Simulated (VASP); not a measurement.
A run of VASP 6.6.1:

The input INCAR:

```
ALGO     = Fast           # electronic algorithm
EDIFF    = 1E-5           # SCF threshold, eV
EDIFFG   = -0.03          # ionic threshold
ENCUT    = 520            # plane-wave cutoff, eV
GGA      = PE             # functional
IBRION   = 2              # ionic algorithm
ISIF     = 3              # what is computed and relaxed
ISMEAR   = 0              # smearing method
ISYM     = 0            
KPAR     = 2            
LASPH    = True           # aspherical terms in the spheres
LCHARG   = False          # write CHGCAR
LREAL    = Auto         
LWAVE    = False          # write WAVECAR
NELM     = 80             # most SCF steps
NSW      = 110            # ionic steps
PREC     = Normal         # precision mode
SIGMA    = 0.05           # smearing width, eV
```

File KPOINTS:

```
k-points
0
Gamma
  3 3 4
```

POSCAR

```
Al3InN4
1.0
    6.3665384000     -0.0189460200     -0.0284944200
   -0.0163761800      5.5585241700     -0.0055830800
   -0.0230271700     -0.0052198800      5.1575407000
Al In N
6 2 8
Direct
    0.9910412200      0.1521128000      0.4707444800
    0.2408766100      0.6582232500      0.5024670800
    0.7565487600      0.6703271300      0.4727083000
    0.5006535000      0.7978309900      0.0063387000
    0.7624386000      0.3457944600      0.0466105800
    0.2313846600      0.3421922500      0.9884181000
    0.4934151200      0.1722744400      0.5006127000
    0.0178032200      0.8404851100      0.9790071500
    0.9987877400      0.1916324600      0.8563818600
    0.3012381100      0.6218906000      0.8823277500
    0.7092491600      0.6440762300      0.8798719600
    0.0129140300      0.8744037700      0.4034149500
    0.4881093500      0.7983060000      0.3883166400
    0.7697328700      0.3469345300      0.3823149200
    0.2121158200      0.3437047800      0.3400175700
    0.5264140400      0.1980592900      0.9199630200
```

Potentials or basis: VASP PAW PBE potentials, release 64 (Al, In_d, N).

Run with:

```bash
$ cat potpaw_PBE.64/Al/POTCAR potpaw_PBE.64/In_d/POTCAR potpaw_PBE.64/N/POTCAR > POTCAR
$ mpirun -np 2 vasp_std > vasp.out
```

Hardware: 2 MPI ranks on Intel(R) Xeon(R) 6975P-C (Granite Rapids), with other jobs on the host.

How long does it take, and how much memory?

It took 3.9 min on 2 MPI ranks on Intel(R) Xeon(R) 6975P-C (Granite Rapids) (shared host), peak memory 0.26 GiB a rank. Counts: scf iterations 158, k points 19, ion steps 19.
